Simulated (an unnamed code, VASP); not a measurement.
**MoS2: VASP beside the unnamed code**

One calculation is typed for both programs; each brings its own data sets. How far apart do they land? The structure shown is the start of the unnamed-code relaxation below; VASP solves that cell, so the two are compared at the walk's first step.

Method: plane waves, with VASP 6.6.1 beside it; PBE, in the unnamed code.

## (1) The starting structure

The cell holds 3 atoms: 1 Mo and 2 S. Its edges and angles: a = 3.057 Å, b = 3.057 Å, c = 29.500 Å, α = 90.0°, β = 90.0°, γ = 120.0°. Vacuum lies along c.

Structure file:

```cif
data_structure
_symmetry_space_group_name_H-M 'P 1'
_symmetry_Int_Tables_number 1
_cell_length_a 3.0572
_cell_length_b 3.0572
_cell_length_c 29.5000
_cell_angle_alpha 90.000
_cell_angle_beta 90.000
_cell_angle_gamma 120.000
_cell_volume 238.77
loop_
_atom_site_label
_atom_site_type_symbol
_atom_site_fract_x
_atom_site_fract_y
_atom_site_fract_z
_atom_site_occupancy
Mo1 Mo 0.33333 0.66667 0.50000 1
S2 S 0.66667 0.33333 0.55297 1
S3 S 0.66667 0.33333 0.44703 1
```

## (2) the unnamed code: relaxation, PBE

The unnamed code runs on its default PAW (the set named soft_2) files.

The two programs are compared at the cell with which this relaxation starts, whose forces are those of its first step.

input.yaml reads:

```yaml
crystal:
  lattice:
    - [3.0571554006, 0.0, 0.0]
    - [-1.5285777003, 2.6475742402, 0.0]
    - [0.0, 0.0, 29.5]
  atoms:
    - { symbol: Mo, position: [0.3333333333, 0.6666666667, 0.5] }
    - { symbol: S, position: [0.6666666667, 0.3333333333, 0.5529685483] }
    - { symbol: S, position: [0.6666666667, 0.3333333333, 0.4470314517] }
  periodic: [true, true, false]
kpoints:
  mp_grid: { grid: [6, 6, 1] }
hamiltonian:
  xc: pbe
scf:
  occupations: { method: fermi_dirac, width: 0.02 }
relax:
  f_tol: 0.01
output:
  write_density: true
  write_potential: true
  elf: true
  volumetric_format: npy
```

Command:

```console
$ dft run input.yaml --threads 3 --pin off --max-ram 92160MiB --backend cuda --devices 1 --max-vram 13GiB --events-out ev --progress --plain --runs-dir out
```

Numbers of over 12 decimals in the logs are rounded to 6 here.

Output:

```text
GPUs: using 1 of 1 available (devices: 1).
Engine: dft, x86_64-unknown-linux-gnu
Pseudopotentials: kind: paw
Pseudopotential: Mo, paw, valence charge 14, recommended cutoff 420 eV (normal), Mo.paw
Pseudopotential: S, paw, valence charge 6, recommended cutoff 420 eV (normal), S.paw
Functional definition: PBE
  parameter kappa = 0.804
  parameter beta = 0.066725
  exchange = pbe_x(kappa = kappa, mu = beta*pi^2/3)
  correlation = pbe_c(beta = beta)
device memory: the entry about to start is reckoned to put 2.0 GiB on a device that reports 44.7 GiB free (of which the cap on the GPU budget leaves the run 13.0 GiB)
GPU FFT provider: cuFFT
GPU libraries: cuBLAS 13.8.2, cuFFT 12.4.0, cuSOLVER 12.3.4
Crystal: 3 atoms, lattice volume = 238.774 Å³
Basis set: ecut = 420 eV, 4647 PW (Γ), exchange–correlation on 48×48×400 points (8 copies of the dense FFT grid, shifted against one another)
Bands: 17, of which v1, the nominal top of the filled ones, is band 13 counted from 1 (12 counted from 0)
Symmetry: 12 space group operations
Space group: P-6m2 (ITA 187), of the structure as read, at distance tolerance 6.2e-5 Å
k-points: 7 of 36 (time reversal used)
Non-local potential: Mo, projectors of the file, l = 0: 3, l = 1: 2, l = 2: 2, l = 3: 1
Non-local potential: S, projectors of the file, l = 0: 2, l = 1: 2, l = 2: 2
PAW form: soft (Blöchl's): semilocal exchange-correlation on the pseudo side does not see the compensation charge
PAW one-centre angular grid: Mo, 590 points (default); XC on 64 Gauss nodes
PAW one-centre angular grid: S, 110 points (default); XC on 64 Gauss nodes
Initial density: superposition of atomic densities (neutral atoms: chi_scale 0, normalization atom), corrected by the library's trained network
Initial wavefunctions: pseudopotential atomic-orbital guess
GPU buffer pool allocated for 115200 grid points (all kernels)
GPU transforms: local potential and band sums: pruned to the plane-wave sphere, on 24×24×200
Functional: x = pbe(κ = 0.804, μ = 0.219515), c = pbe(β = 0.066725)
SCF iter   1: F=—  HF=-6762.610558 eV  |F-HF|=—  |Δ(HF+E_count)|=         —  Δρ=2.97e-3  dr2=1.33e-2  ethr=1.77e-3  ⟨swp⟩=15.4  Hψ=1245  notcnv=0
preconditioner: auto → none  [insulator: Δε(μ)=1.935 eV  Ē_g=8.523 eV  σ=0.020 eV  W_gap=1.00  n_scr=16 (ndim 8)  ℏωp=10.2 eV  f_vac=0.760  D(μ)=0.00/eV (n_scr^D=0)  ε∞_Penn≈2.4]
SCF iter   2: F=—  HF=-6762.620442 eV  |F-HF|=—  |Δ(HF+E_count)|=   9.88e-3  Δρ=2.63e-3  dr2=4.05e-2  ethr=5.11e-5  ⟨swp⟩=4.9  Hψ=432  notcnv=0
SCF iter   3: F=—  HF=-6762.616905 eV  |F-HF|=—  |Δ(HF+E_count)|=   3.54e-3  Δρ=1.45e-3  dr2=6.94e-3  ethr=5.11e-5  ⟨swp⟩=4.6  Hψ=286  notcnv=0
SCF iter   4: F=—  HF=-6762.617823 eV  |F-HF|=—  |Δ(HF+E_count)|=   9.18e-4  Δρ=4.23e-4  dr2=3.65e-4  ethr=2.67e-5  ⟨swp⟩=2.9  Hψ=205  notcnv=0
SCF iter   5: F=—  HF=-6762.617979 eV  |F-HF|=—  |Δ(HF+E_count)|=   1.57e-4  Δρ=6.68e-5  dr2=8.72e-6  ethr=1.40e-6  ⟨swp⟩=3.3  Hψ=265  notcnv=0
SCF iter   6: F=-6762.617989 eV  HF=-6762.617989 eV  |F-HF|=1.57e-7  |Δ(HF+E_count)|=   9.37e-6  Δρ=2.00e-5  dr2=3.86e-7  ethr=9.62e-9  ⟨swp⟩=18.3  Hψ=1441  notcnv=0
SCF 1 converged in 6 iterations: F = -6762.617989 eV  dr2 = 3.86e-7
  greatest PAW one-centre occupation: 0.998 electrons in one spin orbital (limit 2), on the Mo atom at site 0 (counted from 0), in its partial waves of l = 0
relax step   1: F+E_penalty+E_count = -6762.61798894 eV  Δ(F+E_penalty+E_count) = +0.000e0 eV  max|allowed force component| = 9.166e-1 eV/Å  Δτ_max = 0.0000 Å  (6 SCF iters, dr2 threshold 2.50e-6 eV, accepted)
[...]
relax step   2: F+E_penalty+E_count = -6762.65612140 eV  Δ(F+E_penalty+E_count) = -3.813e-2 eV  max|allowed force component| = 2.099e-1 eV/Å  Δτ_max = 0.0561 Å  (5 SCF iters, dr2 threshold 5.25e-5 eV, accepted)
[...]
relax step   3: F+E_penalty+E_count = -6762.65844858 eV  Δ(F+E_penalty+E_count) = -2.327e-3 eV  max|allowed force component| = 3.048e-4 eV/Å  Δτ_max = 0.0111 Å  (4 SCF iters, dr2 threshold 2.75e-6 eV, accepted)
[...]
relax step   4: F+E_penalty+E_count = -6762.65844969 eV  Δ(F+E_penalty+E_count) = -1.106e-6 eV  max|allowed force component| = 7.017e-4 eV/Å  Δτ_max = 0.0000 Å  (4 SCF iters, accepted)
device memory: the entry about to start is reckoned to put 2.7 GiB on a device that reports 50.7 GiB free (of which the cap on the GPU budget leaves the run 13.0 GiB)
NSCF: frozen V_eff on 7 k-points
the band table was solved once a step of the walk had ended and its energy, with any forces and stress, was formed, with the checks that follow a solve (1029 applications of the Hamiltonian). They found nothing against the state; the energy, forces and stress were not computed again (output.eigenvalues in the input reference)
SCF converged after 4 iterations
Free energy (F): -6762.658450 eV
Harris-Foulkes:  -6762.658450 eV  (|F-HF|=6.61e-8)
Internal energy: -6762.658450 eV  (E = F + TS)
E sigma→0 (E₀):  -6762.658450 eV
Fermi energy:    -4.921935 eV
--- Per-component energies (eV) ---
  E_band       = -573.694536
  E_kinetic    = 659.416348
  E_local      = -46494.367464  (includes V_loc(G=0)·N_el)
  E_nonlocal   = 199.366025
  E_hartree    = 22811.065493
  E_xc         = -379.716505
  E_vxc        = -406.619179  (∫ρ·V_xc dr)
  E_paw        = -4401.734720  (= ΣΔE_a)
  E_vpaw       = -153.599497  (= ΣTr[D̂ρ^β])
  E_aug_tail   = 0.000038  (compensation charges beyond the density's cutoff)
  E_ewald      = 20843.312335
  E_smearing   = -0.000000  (= −TS)
  E_closure    = 0.000000  (closes the sum)
  Σ components = -6762.658450   (vs F -6762.658450, Δ=0.00e0)
--- Forces (eV/Å), atoms counted from 1 ---
  atom   1  Mo    -0.00000000     0.00000000     0.00000000
  atom   2  S      0.00000000     0.00000000     0.00070175
  atom   3  S      0.00000000     0.00000000    -0.00070175
  max |Σ_I F_I| component: 9.25e-17 eV/Å
--- Band table (eV; the first three rows and the last of 7) ---
  k-point 0: bands = [... 9 lower, -8.0374, -6.9540, -6.9540, -6.3061, -2.7058, -2.7058, -2.5702, -2.5702]
  k-point 1: bands = [... 9 lower, -7.6700, -7.5881, -6.9466, -6.4276, -3.5722, -2.9958, -2.9670, -2.1095]
  k-point 2: bands = [... 9 lower, -8.4874, -7.7283, -6.9610, -6.7584, -3.5187, -3.3024, -2.2316, -1.4739]
  k-point 6: bands = [... 9 lower, -9.3478, -8.9545, -8.2586, -5.7684, -3.5925, -3.0190, -2.0626, -0.4068]
--- Relaxed structure (4 steps of the walk, 4 accepted, 0 SCFs on fresh bases) ---
  F+E_penalty+E_count = -6762.65844969 eV   max|allowed force component| = 7.017e-4 eV/Å
  cell:  # Å, volume = 238.7744 Å³
    - [3.057155, 0.0, 0.0]
    - [-1.528578, 2.647574, 0.0]
    - [0.0, 0.0, 29.5]
  atoms:
    - { symbol: Mo, position: [0.333333, 0.666667, 0.5] }
    - { symbol: S, position: [0.666667, 0.333333, 0.554494] }
    - { symbol: S, position: [0.666667, 0.333333, 0.445506] }
```

Elapsed: 9.1 s, on 1 × NVIDIA H100 80GB HBM3 (shared by up to 6 runs) with 3 threads of AMD EPYC 7R13 (Zen 3), shared host; peak memory 1 GiB.

The column dr2 measures how far the density is from self-consistency, as an energy; F and HF (Harris–Foulkes) agree once it is small.

## (3) VASP: single point, PBE, start cell, pair 1

The same cell, functional, mesh and smearing now go to VASP, with its own data sets.

Lines of VASP's logs that name or quote its potential files are left out.

INCAR reads:

```
SYSTEM = MoS2
PREC = Accurate
ENCUT = 400
EDIFF = 1E-06
NELM = 120
ISMEAR = -1
SIGMA = 0.02
LREAL = .FALSE.
ALGO = Normal
GGA = PE
NBANDS = 19
LASPH = .TRUE.
LORBIT = 11
LWAVE = .FALSE.
LCHARG = .FALSE.
ISIF = 2
LDIPOL = .TRUE.
IDIPOL = 3
DIPOL = 0.5 0.5 0.5
LVHAR = .TRUE.
GGA_COMPAT = .FALSE.
EFERMI = MIDGAP
NELMDL = -8
KPAR = 2
```

POSCAR reads:

```
MoS2
1.0
    3.0571554006      0.0000000000      0.0000000000
   -1.5285777003      2.6475742402      0.0000000000
    0.0000000000      0.0000000000     29.5000000000
Mo S
1 2
Direct
    0.3333332401      0.6666664803      0.5000000000
    0.6666665734      0.3333331470      0.5529685424
    0.6666665734      0.3333331470      0.4470314576
```

KPOINTS reads:

```
Automatic mesh
0
Gamma
6 6 1
0 0 0
```

PAW data sets: Mo_sv and S (PBE family, release 64).

Command:

```console
$ mpirun -np 2 vasp_std
```

Output:

```text
[banner, memory and clock lines left out]
running    2 mpi-ranks, on    1 nodes
 distrk:  each k-point on    1 cores,    2 groups
 distr:  one band on    1 cores,    1 groups

 POSCAR found type information on POSCAR MoS
 POSCAR found :  2 types and       3 ions
 LDA part: xc-table for (Slater+PW92), standard interpolation
 POSCAR, INCAR and KPOINTS ok, starting setup
 FFT: planning ... GRIDC
 FFT: planning ... GRID_SOFT
 FFT: planning ... GRID
 WAVECAR not read
 entering main loop
       N       E                     dE             d eps       ncg     rms          rms(c)
DAV:   1     0.141203408072E+03    0.14120E+03   -0.12033E+04   378   0.845E+02
DAV:   2    -0.102948503214E+02   -0.15150E+03   -0.14440E+03   371   0.206E+02
DAV:   3    -0.228321795161E+02   -0.12537E+02   -0.12482E+02   366   0.548E+01
DAV:   4    -0.229756139959E+02   -0.14343E+00   -0.14309E+00   339   0.669E+00
DAV:   5    -0.229791092860E+02   -0.34953E-02   -0.34948E-02   371   0.102E+00
DAV:   6    -0.229791960912E+02   -0.86805E-04   -0.86805E-04   350   0.145E-01
DAV:   7    -0.229792000831E+02   -0.39919E-05   -0.39920E-05   371   0.278E-02
DAV:   8    -0.229792002820E+02   -0.19892E-06   -0.19894E-06   345   0.560E-03    0.281E+01
DAV:   9    -0.219630082576E+02    0.10162E+01   -0.82006E+00   285   0.187E+01    0.997E+00
DAV:  10    -0.218475297199E+02    0.11548E+00   -0.43363E+00   300   0.120E+01    0.653E+00
DAV:  11    -0.216575378641E+02    0.18999E+00   -0.10712E+00   303   0.651E+00    0.175E+00
DAV:  12    -0.216568626759E+02    0.67519E-03   -0.36913E-02   296   0.119E+00    0.989E-01
DAV:  13    -0.216524551887E+02    0.44075E-02   -0.18587E-02   306   0.907E-01    0.110E-01
DAV:  14    -0.216520908035E+02    0.36439E-03   -0.73640E-04   336   0.188E-01    0.668E-02
[...]
DAV:  19    -0.216524018519E+02   -0.71698E-04   -0.42861E-06   302   0.105E-02    0.748E-03
DAV:  20    -0.216524546048E+02   -0.52753E-04   -0.34825E-06   273   0.843E-03    0.218E-03
DAV:  21    -0.216524824596E+02   -0.27855E-04   -0.18747E-06   282   0.404E-03    0.146E-03
DAV:  22    -0.216525004517E+02   -0.17992E-04   -0.59803E-07   250   0.228E-03    0.432E-04
DAV:  23    -0.216525086260E+02   -0.81743E-05   -0.24003E-07   234   0.132E-03    0.529E-04
DAV:  24    -0.216525138921E+02   -0.52660E-05   -0.16791E-07   247   0.125E-03    0.526E-04
DAV:  25    -0.216525154082E+02   -0.15161E-05   -0.17619E-08   198   0.482E-04    0.130E-04
DAV:  26    -0.216525157880E+02   -0.37982E-06   -0.53004E-09   160   0.280E-04
   1 F= -.21652516E+02 E0= -.21652516E+02  d E =-.576476E-21
```

From OUTCAR (step 3):

```text
ion  position               nearest neighbor table
   1  0.333  0.667  0.500-   2 2.36   3 2.36   2 2.36   3 2.36   2 2.36   3 2.36
   2  0.667  0.333  0.553-   1 2.36   1 2.36   1 2.36
   3  0.667  0.333  0.447-   1 2.36   1 2.36   1 2.36

  LATTYP: Found a hexagonal cell.
 ALAT       =     3.0571554006
 C/A-ratio  =     9.6494931184

 Subroutine GETGRP returns: Found 12 space group operations
 (whereof 12 operations were pure point group operations)

The static configuration has the point symmetry D_3h.

 Found      7 irreducible k-points:

   k-points           NKPTS =      7   k-points in BZ     NKDIM =      7   number of bands    NBANDS=     19

   dimension x,y,z NGX =    20 NGY =   20 NGZ =  192
   dimension x,y,z NGXF=    40 NGYF=   40 NGZF=  384

   ENCUT  =  400.0 eV  29.40 Ry    5.42 a.u.   4.99  4.99 48.11*2*pi/ulx,y,z

   NELECT =      26.0000    total number of electrons

 k-points in reciprocal lattice and weights: Automatic mesh
   0.00000000  0.00000000  0.00000000       0.028
   0.16666667  0.00000000  0.00000000       0.167
   0.33333333  0.00000000  0.00000000       0.167
   0.50000000  0.00000000  0.00000000       0.083
   0.16666667  0.16666667  0.00000000       0.167
   0.33333333  0.16666667  0.00000000       0.333
   0.33333333  0.33333333  0.00000000       0.056

 dipolmoment           0.000000      0.000000      0.000000 electrons x Angstroem

 average (electrostatic) potential at core
       1 -84.3762       2 -94.3185       3 -94.3185

 E-fermi :  -2.0249

 k-point     1 :       0.0000    0.0000    0.0000
  band No.  band energies     occupation
    ...
      9      -5.5809      2.00000
     10      -5.1084      2.00000
     11      -4.3470      2.00000
     12      -4.3470      2.00000
     13      -3.3262      2.00000
     14       0.1337      0.00000
     15       0.1337      0.00000
     16       0.3841      0.00000
     17       0.3841      0.00000
     18       2.3804      0.00000
    ...

 k-point     2 :       0.1667    0.0000    0.0000
  band No.  band energies     occupation
    ...
      9      -6.1894      2.00000
     10      -5.0966      2.00000
     11      -4.9834      2.00000
     12      -4.1206      2.00000
     13      -3.5066      2.00000
     14      -0.5964      0.00000
     15      -0.0882      0.00000
     16      -0.0666      0.00000
     17       0.7884      0.00000
     18       2.9915      0.00000
    ...

 k-point     3 :       0.3333    0.0000    0.0000
  band No.  band energies     occupation
    ...
      9      -7.0485      2.00000
     10      -5.8863      2.00000
     11      -4.8282      2.00000
     12      -4.1407      2.00000
     13      -4.1265      2.00000
     14      -0.5580      0.00000
     15      -0.4477      0.00000
     16       0.7289      0.00000
     17       1.5254      0.00000
     18       4.3861      0.00000
    ...

  Total        4.8248357      4.8248357      2.6906304      0.0000000      0.0000000      0.0000000
  in kB       32.3746764     32.3746764     18.0541461      0.0000000      0.0000000      0.0000000
  external PRESSURE =      27.6011663 kB  Pullay stress =       0.0000000 kB

  energy-cutoff  :      400.00
  volume of cell :      238.77
      direct lattice vectors                 reciprocal lattice vectors
     3.057155401  0.000000000  0.000000000     0.327101462  0.188852117  0.000000000
    -1.528577700  2.647574240  0.000000000     0.000000000  0.377704234  0.000000000
     0.000000000  0.000000000 29.500000000     0.000000000  0.000000000  0.033898305

 POSITION                                       TOTAL-FORCE (eV/Angst)
 -----------------------------------------------------------------------------------
     -0.00000      1.76505     14.75000         0.000000     -0.000000     -0.000000
      1.52858      0.88252     16.31257        -0.000000      0.000000      0.901385
      1.52858      0.88252     13.18743        -0.000000      0.000000     -0.901385
 -----------------------------------------------------------------------------------
    total drift:                               -0.000000      0.001347     -0.000000

  FREE ENERGIE OF THE ION-ELECTRON SYSTEM (eV)
  ---------------------------------------------------
  free  energy   TOTEN  =       -21.6525157880 eV

  energy  without entropy=      -21.6525157880  energy(sigma->0) =      -21.65251579

 vacuum level on the upper side and lower side of the slab         2.829         2.829

 total charge
# of ion       s       p       d       tot
------------------------------------------
    1        2.312   6.259   4.074  12.645
    2        1.366   2.370   0.000   3.736
    3        1.366   2.370   0.000   3.736
--------------------------------------------------
tot          5.043  11.000   4.074  20.117

[... 3 further parts left out ...]
```

## (4) Side by side

Known differences besides the potentials themselves: the unnamed code cuts the interaction across the vacuum, VASP repeats the sheet with a dipole correction (LDIPOL); the cutoff is 420 eV in the unnamed code and 400 eV in VASP. Total energies have different zeros and are not compared.

Forces (eV/Å; atoms numbered as in POSCAR):

| atom | unnamed code x, y, z | VASP x, y, z |
| --- | --- | --- |
| Mo1 | 0.000, 0.000, 0.000 | 0.000, 0.000, 0.000 |
| S2 | 0.000, 0.000, 0.917 | 0.000, 0.000, 0.901 |
| S3 | 0.000, 0.000, -0.917 | 0.000, 0.000, -0.901 |

The forces differ by 7.2 meV/Å r.m.s., which is 1.7 % of the r.m.s. force of 0.425 eV/Å (both taken over all components). Where the cell holds vacuum, a pressure given here is an average over it and none of the material.

## (5) the unnamed code: relaxation, PBE

The two programs are compared at the cell with which this relaxation starts, whose forces are those of its first step.

The structure compared here is the start of the unnamed-code relaxation; VASP solves that cell, so the two are compared at the walk's first step.

input.yaml, the sections that differ from step 2:

```yaml
crystal:
  lattice:
    - [3.1367688225, 0.0, 0.0]
    - [-1.5683844112, 2.7165214861, 0.0]
    - [0.0, 0.0, 29.5]
  atoms:
    - { symbol: Mo, position: [0.3333333333, 0.6666666667, 0.5] }
    - { symbol: S, position: [0.6666666667, 0.3333333333, 0.5529685483] }
    - { symbol: S, position: [0.6666666667, 0.3333333333, 0.4470314517] }
  periodic: [true, true, false]
# kpoints, hamiltonian, scf, relax: as in step 2
# output: removed
```

Command:

```console
$ dft run input.yaml --threads 3 --pin off --max-ram 92160MiB --backend cuda --devices 1 --max-vram 13GiB --events-out ev --progress --plain --runs-dir out
```

Output:

```text
GPUs: using 1 of 1 available (devices: 1).
[...]
GPU FFT provider: cuFFT
GPU libraries: cuBLAS 13.8.2, cuFFT 12.4.0, cuSOLVER 12.3.4
Crystal: 3 atoms, lattice volume = 251.372 Å³
Basis set: ecut = 420 eV, 4863 PW (Γ), exchange–correlation on 48×48×400 points (8 copies of the dense FFT grid, shifted against one another)
Bands: 17, of which v1, the nominal top of the filled ones, is band 13 counted from 1 (12 counted from 0)
[...]
max |Σ_I F_I| component: 1.39e-17 eV/Å
--- Relaxed structure (4 steps of the walk, 4 accepted, 0 SCFs on fresh bases) ---
  F+E_penalty+E_count = -6762.79386818 eV   max|allowed force component| = 5.441e-4 eV/Å
  cell:  # Å, volume = 251.3724 Å³
    - [3.136769, -2.8867450316105663e-11, 0.0]
    - [-1.568384, 2.716521, 0.0]
    - [0.0, 0.0, 29.5]
  atoms:
    - { symbol: Mo, position: [0.333333, 0.666667, 0.500000] }
    - { symbol: S, position: [0.666667, 0.333333, 0.553527] }
    - { symbol: S, position: [0.666667, 0.333333, 0.446473] }
[key lines of the parts left out:]
SCF converged after 2 iterations
Free energy (F): -6762.793868 eV
Fermi energy:    -4.962876 eV
```

Elapsed: 12 s, on 1 × NVIDIA H100 80GB HBM3 (shared by up to 6 runs) with 3 threads of AMD EPYC 7R13 (Zen 3), shared host; peak memory 0.95 GiB.

[end of part 1 of 2]

[Lines on the potential files, build, host, timing and source positions are cut from VASP's logs without a mark.]

[Logs are printed without paths, hosts, clocks, repeated set-up lines and the standing remarks that a program may print on its own settings, such as how far it seeks lower states.]

[Hosts, paths, dates, database ids (printed as entryN), source tags and the programs' standing remarks are cut or masked in the printed files.]

[VASP runs that did not converge can be left out without a line of their own.]
